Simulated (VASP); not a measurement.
```yaml
crystal:
  lattice:
    - [2.22963, 1.28728, 6.86409]
    - [-2.22963, 1.28728, 6.86409]
    - [0.00000, -2.57455, 6.86409]
  atoms:
    - { symbol: Pb, position: [0.00000, 0.00000, 0.00000] }
    - { symbol: I, position: [0.75764, 0.75764, 0.75764] }
    - { symbol: I, position: [0.24236, 0.24236, 0.24236] }
```

These are LDA (Ceperley-Alder, Perdew-Zunger), VASP's LDA PAW potentials (set 64) (plane waves; VASP 6.6.1) values and carry that method's errors. Numerical set-up: 400 eV cut-off, Gaussian smearing of 0.050 eV, potentials Pb_d I.

Unless said otherwise, spin-orbit coupling is left out, though it shifts the bands of the heavy elements here.

Question: Give the energies of bands 9 to 17 at the high-symmetry points, in eV from the valence-band maximum.

Answer: 
```
band      Γ      T     H2      L     S0      F
----  -----  -----  -----  -----  -----  -----
9     -1.53  -2.46  -3.50  -3.57  -3.38  -3.91
10    -1.21  -1.45  -3.11  -2.73  -3.32  -2.44
11    -1.21  -1.45  -2.81  -2.15  -2.74  -2.20
12    -1.19  -0.94  -1.62  -2.14  -1.82  -1.68
13    -1.19  -0.94  -1.53  -1.50  -1.41  -1.00
14    -1.06   0.00  -0.60  -0.68  -0.55  -0.91
15     2.17   1.92   2.90   2.71   3.07   2.33
16     2.96   3.02   3.68   3.89   3.52   3.32
17     2.96   3.02   4.21   4.05   4.23   3.88
```

The gap is direct, 1.92 eV, from the valence maximum at T to the conduction minimum at T.

The structure comes from a computed database's PbI2 entry (R-3m); how it stands against other phases isn't given here. It was relaxed first, which changed the volume by -13 %.
